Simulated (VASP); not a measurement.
# SiC (P6_3mc) under a change of volume

How do the elastic response and the band edges of SiC follow a change of volume?

Calculated with VASP 6.6.1; LDA; plane waves and PAW (Si, C), in the first sound run; inputs show where later runs differ.

## Step 1: The starting structure

The structure is hexagonal, space group P6_3mc (No. 186). Conventional cell: a = 3.076 Å, b = 3.076 Å, c = 5.048 Å, α = 90.00°, β = 90.00°, γ = 120.00°. Nearest to Si lie 4 C at 1.88 to 1.90 Å. C has 4 Si at 1.88 to 1.90 Å nearest. Farther neighbours are not listed.

As a file:

```
Si C
1.0
     3.07600    0.00000    0.00000
    -1.53800    2.66389    0.00000
     0.00000    0.00000    5.04800
Si C
2 2
Cartesian
  0.0000 1.7759 0.0000
  1.5380 0.8880 2.5240
  0.0000 1.7759 1.9031
  1.5380 0.8880 4.4271
```

## Step 2: Relax the crystal, LDA

The series starts from the cell that this level prefers, so that zero strain is near zero stress.

This step took 2 runs in a row; the last is shown.

Level: LDA; plane waves and PAW (Si, C).

Contents of INCAR:

```
SYSTEM = SiC
PREC = Accurate
ENCUT = 600
EDIFF = 1E-07
NELM = 120
ISMEAR = 0
SIGMA = 0.02
LREAL = .FALSE.
ALGO = Normal
GGA = CA
NBANDS = 14
LASPH = .TRUE.
LORBIT = 11
LWAVE = .FALSE.
LCHARG = .FALSE.
KPAR = 16
IBRION = 2
NSW = 40
ISIF = 3
EDIFFG = -0.005
POTIM = 0.4
```

Contents of POSCAR:

```
SiC
1.0
    3.0575921484      0.0000000000      0.0000000000
   -1.5287960742      2.6479524749      0.0000000000
    0.0000000000      0.0000000000      5.0182537255
Si C
2 2
Direct
    0.3333333333      0.6666666667      0.0005933873
    0.6666666667      0.3333333333      0.5005933873
    0.3333333333      0.6666666667      0.3764066127
    0.6666666667      0.3333333333      0.8764066127
```

Contents of KPOINTS:

```
Automatic mesh
0
Gamma
11 11 6
0 0 0
```

PAW data sets: Si and C (LDA family, release 64).

On the command line:

```console
$ mpirun -np 16 vasp_std
```

The log of the run:

```text
[banner, memory and clock lines left out]
running   16 mpi-ranks, on    1 nodes
[...]
|                                                                             |
|           W    W    AA    RRRRR   N    N  II  N    N   GGGG   !!!           |
|           W    W   A  A   R    R  NN   N  II  NN   N  G    G  !!!           |
|           W    W  A    A  R    R  N N  N  II  N N  N  G       !!!           |
|           W WW W  AAAAAA  RRRRR   N  N N  II  N  N N  G  GGG   !            |
|           WW  WW  A    A  R   R   N   NN  II  N   NN  G    G                |
|           W    W  A    A  R    R  N    N  II  N    N   GGGG   !!!           |
|                                                                             |
|     For optimal performance we recommend to set                             |
|       NCORE = 2 up to number-of-cores-per-socket                            |
|     NCORE specifies how many cores store one orbital (NPAR=cpu/NCORE).      |
|     This setting can greatly improve the performance of VASP for DFT.       |
[...]
|     Unfortunately you need to use the default for GW and RPA                |
|     calculations (for HF NCORE is supported but not extensively tested      |
|     yet).                                                                   |
|                                                                             |

 LDA part: xc-table for (Slater(with rela. corr.)+CA(PZ))
 , standard interpolation
 POSCAR, INCAR and KPOINTS ok, starting setup
[...]
entering main loop
       N       E                     dE             d eps       ncg     rms          rms(c)
DAV:   1     0.303779419719E+02    0.30378E+02   -0.80120E+03  1792   0.115E+03
DAV:   2    -0.344773241679E+02   -0.64855E+02   -0.58934E+02  2460   0.181E+02
DAV:   3    -0.374463577679E+02   -0.29690E+01   -0.29524E+01  2500   0.370E+01
DAV:   4    -0.374762122201E+02   -0.29854E-01   -0.29847E-01  2008   0.445E+00
[...]
DAV:  12    -0.332802376456E+02    0.11916E-05   -0.29150E-06  2266   0.107E-02    0.659E-03
DAV:  13    -0.332802373068E+02    0.33880E-06   -0.12694E-06  2356   0.666E-03    0.140E-03
DAV:  14    -0.332802373118E+02   -0.49185E-08   -0.52500E-08  1244   0.186E-03
   1 F= -.33280237E+02 E0= -.33280237E+02  d E =-.332802E+02
[...]
reached required accuracy - stopping structural energy minimisation
```

The job ended after 6.8 s (16 MPI ranks of AMD EPYC 7R43, shared host; peak memory 2.3 GiB; 92 s of CPU time).

The logs omit lines about the potential files and the build; timing stands in the text.

From OUTCAR (step 2):

```text
  Total       -0.0080484     -0.0080484     -0.0117522      0.0000000      0.0000000      0.0000000
  in kB       -0.3173801     -0.3173801     -0.4634340      0.0000000      0.0000000      0.0000000
  external PRESSURE =      -0.3660648 kB  Pullay stress =       0.0000000 kB

 POSITION                                       TOTAL-FORCE (eV/Angst)
 -----------------------------------------------------------------------------------
     -0.00000      1.76530      0.00298        -0.000000      0.000000      0.001096
      1.52880      0.88265      2.51210         0.000000     -0.000000      0.001096
     -0.00000      1.76530      1.88890        -0.000000      0.000000     -0.001096
      1.52880      0.88265      4.39803         0.000000      0.000000     -0.001096
 -----------------------------------------------------------------------------------
    total drift:                               -0.000000      0.000000     -0.000054

  FREE ENERGIE OF THE ION-ELECTRON SYSTEM (eV)
  ---------------------------------------------------
  free  energy   TOTEN  =       -33.2802373118 eV

  energy  without entropy=      -33.2802373118  energy(sigma->0) =      -33.28023731

 reached required accuracy - stopping structural energy minimisation

[... 3 further parts left out ...]
[key lines of the parts left out:]
E-fermi :   8.5442
```

This run gave:

- energy(sigma→0) of the program: -33.2802 eV
- stress, compression positive: xx, yy, zz -0.03, -0.03, -0.05 GPa
- volume: 40.630 Å³
- ionic steps: 1

## Step 3: Relax at fixed volume, LDA

One member in full: the volume is scaled by 1.06, and shape and atoms relax at that volume.

Level: LDA; plane waves and PAW (Si, C).

INCAR, as its differences from that of step 2:

```diff
@@ -15,7 +15,7 @@
 LCHARG = .FALSE.
-KPAR = 16
+KPAR = 4
 IBRION = 2
 NSW = 40
-ISIF = 3
-EDIFFG = -0.005
+ISIF = 4
+EDIFFG = -0.004
 POTIM = 0.4
```

Contents of POSCAR:

```
SiC
1.0
    3.1175601602      0.0000000000      0.0000000000
   -1.5587800801      2.6998862966      0.0000000000
    0.0000000000      0.0000000000      5.1166758447
Si C
2 2
Direct
    0.3333333333      0.6666666667      0.0005933873
    0.6666666667      0.3333333333      0.5005933873
    0.3333333333      0.6666666667      0.3764066127
    0.6666666667      0.3333333333      0.8764066127
```

KPOINTS is that of step 2.

On the command line:

```console
$ mpirun -np 4 vasp_std
```

The log of the run:

```text
[banner, memory and clock lines left out]
running    4 mpi-ranks, on    1 nodes
[...]
LDA part: xc-table for (Slater(with rela. corr.)+CA(PZ))
 , standard interpolation
 POSCAR, INCAR and KPOINTS ok, starting setup
[...]
entering main loop
       N       E                     dE             d eps       ncg     rms          rms(c)
DAV:   1     0.306245771639E+02    0.30625E+02   -0.79611E+03  1792   0.115E+03
DAV:   2    -0.338461222213E+02   -0.64471E+02   -0.58070E+02  2516   0.176E+02
DAV:   3    -0.369975745502E+02   -0.31515E+01   -0.31344E+01  2440   0.376E+01
DAV:   4    -0.370306445771E+02   -0.33070E-01   -0.33062E-01  2068   0.472E+00
[...]
DAV:  12    -0.331871573311E+02    0.11443E-05   -0.37828E-06  2224   0.123E-02    0.710E-03
DAV:  13    -0.331871570119E+02    0.31919E-06   -0.11563E-06  2386   0.637E-03    0.161E-03
DAV:  14    -0.331871570171E+02   -0.51843E-08   -0.59406E-08  1208   0.196E-03
   1 F= -.33187157E+02 E0= -.33187157E+02  d E =-.331872E+02
[...]
DAV:   1    -0.331871882053E+02   -0.31193E-04   -0.19681E-03  2068   0.329E-01    0.282E-02
DAV:   2    -0.331871749071E+02    0.13298E-04   -0.64291E-05  2314   0.615E-02    0.137E-02
DAV:   3    -0.331871665939E+02    0.83132E-05   -0.12236E-05  2290   0.278E-02    0.293E-03
DAV:   4    -0.331871665926E+02    0.12697E-08   -0.24808E-06  2284   0.101E-02    0.187E-03
DAV:   5    -0.331871665787E+02    0.13946E-07   -0.55532E-08  1220   0.195E-03
   2 F= -.33187167E+02 E0= -.33187167E+02  d E =-.956155E-05
 trial-energy change:   -0.000010  1 .order   -0.000010   -0.000044    0.000025
 step:   0.6397(harm=  0.6397)  dis= 0.00023  next Energy=   -33.187171 (dE=-0.140E-04)
[...]
N       E                     dE             d eps       ncg     rms          rms(c)
DAV:   1    -0.331871739319E+02   -0.73393E-05   -0.25548E-04  2044   0.119E-01    0.102E-02
DAV:   2    -0.331871721462E+02    0.17857E-05   -0.83149E-06  2344   0.222E-02    0.498E-03
DAV:   3    -0.331871710432E+02    0.11030E-05   -0.16258E-06  2284   0.101E-02    0.106E-03
DAV:   4    -0.331871710422E+02    0.97361E-09   -0.32660E-07  1828   0.366E-03
   3 F= -.33187171E+02 E0= -.33187171E+02  d E =-.140251E-04
[...]
reached required accuracy - stopping structural energy minimisation
```

Run time: 21 s. Hardware: 4 MPI ranks; peak memory 0.6 GiB; 82 s of CPU time.

Parts of OUTCAR (step 3):

```text
  Total       -3.2240007     -3.2240007     -3.2207998      0.0000000      0.0000000      0.0000000
  in kB     -119.9381889   -119.9381889   -119.8191098      0.0000000      0.0000000      0.0000000
  external PRESSURE =    -119.8984959 kB  Pullay stress =       0.0000000 kB

 POSITION                                       TOTAL-FORCE (eV/Angst)
 -----------------------------------------------------------------------------------
     -0.00000      1.79967      0.00280         0.000000      0.000000      0.000766
      1.55856      0.89984      2.56186        -0.000000     -0.000000      0.000766
     -0.00000      1.79967      1.92673         0.000000     -0.000000     -0.000766
      1.55856      0.89984      4.48579        -0.000000      0.000000     -0.000766
 -----------------------------------------------------------------------------------
    total drift:                               -0.000000     -0.000000      0.000160

  FREE ENERGIE OF THE ION-ELECTRON SYSTEM (eV)
  ---------------------------------------------------
  free  energy   TOTEN  =       -33.1871710422 eV

  energy  without entropy=      -33.1871710422  energy(sigma->0) =      -33.18717104

[... 2 parts as in an earlier step ...]

[... 2 further parts left out ...]
[key lines of the parts left out:]
E-fermi :   7.8781
```

Read from the output:

```
energy(sigma→0) of the program : -33.1872 eV
stress, compression positive   : xx, yy, zz -11.99, -11.99, -11.98 GPa
ionic steps                    : 3
```

## Step 4: Band edges, HSE06

Short lines in KPOINTS_OPT sample the zone centre, for masses, and the other valleys.

Level: HSE06; plane waves and PAW (Si, C).

Contents of INCAR:

```
SYSTEM = SiC
PREC = Accurate
ENCUT = 600
EDIFF = 1E-06
NELM = 100
ISMEAR = 0
SIGMA = 0.02
LREAL = .FALSE.
ALGO = Normal
LHFCALC = .TRUE.
AEXX = 0.25
GGA = PE
HFSCREEN = 0.2
LASPH = .TRUE.
NBANDS = 13
PRECFOCK = Fast
LWAVE = .FALSE.
LCHARG = .FALSE.
KPAR = 4
```

Contents of POSCAR:

```
SiC
1.0
    3.1171207875      0.0000000000      0.0000000000
   -1.5585603937      2.6995057886      0.0000000000
    0.0000000000      0.0000000000      5.1181183851
Si C
2 2
Direct
    0.3333333333      0.6666666667      0.0005478621
    0.6666666667      0.3333333333      0.5005478621
    0.3333333333      0.6666666667      0.3764521379
    0.6666666667      0.3333333333      0.8764521379
```

Contents of KPOINTS:

```
Automatic mesh
0
Gamma
6 6 3
0 0 0
```

Contents of KPOINTS_OPT:

```
Line mode
6
Line-mode
Reciprocal
  0.00000000   0.00000000   0.00000000
  0.00000000   0.00000000   0.04072869

  0.00000000   0.00000000   0.00000000
 -0.02480526   0.01240263   0.00000000

  0.50000000   0.00000000   0.00000000
  0.50000000   0.00000000   0.50000000

  0.33333333   0.33333333   0.00000000
  0.33333333   0.33333333   0.50000000
```

On the command line:

```console
$ mpirun -np 4 vasp_std
```

The log of the run:

```text
[banner, memory and clock lines left out]
running    4 mpi-ranks, on    1 nodes
[...]
|                                                                             |
|               ----> ADVICE to this user running VASP <----                  |
|                                                                             |
|     You enforced a specific xc type in the INCAR file but a different       |
|     [... a line on the potential file left out ...]
|     I HOPE YOU KNOW WHAT YOU ARE DOING!                                     |
|                                                                             |

 LDA part: xc-table for (Slater+PW92), standard interpolation
 found WAVECAR, reading the header
 POSCAR, INCAR and KPOINTS ok, starting setup
[...]
reading WAVECAR
 the WAVECAR file was read successfully
 initial charge from wavefunction
 entering main loop
       N       E                     dE             d eps       ncg     rms          rms(c)
DAV:   1    -0.349827613676E+02   -0.34983E+02   -0.13391E+00   364   0.101E+01    0.525E+00
DAV:   2    -0.349899927974E+02   -0.72314E-02   -0.40622E-02   454   0.157E+00    0.395E+00
DAV:   3    -0.349863439916E+02    0.36488E-02   -0.29084E-03   454   0.365E-01    0.230E+00
DAV:   4    -0.349854304180E+02    0.91357E-03   -0.78182E-04   424   0.172E-01    0.131E+00
[...]
DAV:   8    -0.349849678142E+02    0.10667E-04   -0.34662E-06   424   0.171E-02    0.134E-01
DAV:   9    -0.349849645336E+02    0.32806E-05   -0.11170E-06   252   0.981E-03    0.765E-02
DAV:  10    -0.349849637317E+02    0.80192E-06   -0.53363E-07   272   0.707E-03
   1 F= -.34984964E+02 E0= -.34984964E+02  d E =-.390007E-30
 Start KPOINTS_OPT (optional k-point list driver)
k-point batch [1-14\24]
       N       E                     dE             ncg
DAV:   1     0.162953826929E+04    0.83749E+02      364
DAV:   2     0.567199881151E+03   -0.10623E+04      504
DAV:   3     0.420591397386E+03   -0.14661E+03      464
DAV:   4     0.416650625214E+03   -0.39408E+01      479
DAV:   5     0.416582732643E+03   -0.67893E-01      454
DAV:   6     0.416580992901E+03   -0.17397E-02      434
DAV:   7     0.416580933416E+03   -0.59485E-04      434
DAV:   8     0.416580930958E+03   -0.24582E-05      362
DAV:   9     0.416580930790E+03   -0.16843E-06      322
k-point batch [15-24\24]
       N       E                     dE             ncg
DAV:   1     0.200436497413E+04   -0.66948E+04      260
DAV:   2     0.141232929041E+04   -0.59204E+03      323
DAV:   3     0.136133502093E+04   -0.50994E+02      315
DAV:   4     0.136050123539E+04   -0.83379E+00      340
DAV:   5     0.136048939544E+04   -0.11840E-01      320
DAV:   6     0.136048924862E+04   -0.14683E-03      315
DAV:   7     0.136048924608E+04   -0.25321E-05      262
DAV:   8     0.136048924598E+04   -0.10489E-06      230
```

Run time: 3.7 min. Hardware: 4 MPI ranks; peak memory 1 GiB; 15 min of CPU time.

(Continued in part 2 of 2.)

[Lines on the potential files, build, host, timing and source positions are cut from VASP's logs without a mark.]

[Logs are printed without paths, hosts, clocks, repeated set-up lines and the standing remarks that a program may print on its own settings, such as how far it seeks lower states.]

[Hosts, paths, dates, database ids (printed as entryN), source tags and the programs' standing remarks are cut or masked in the printed files.]

[In band tables of VASP the shares of atoms and orbitals are scaled to a sum of 1 inside the atoms' spheres.]
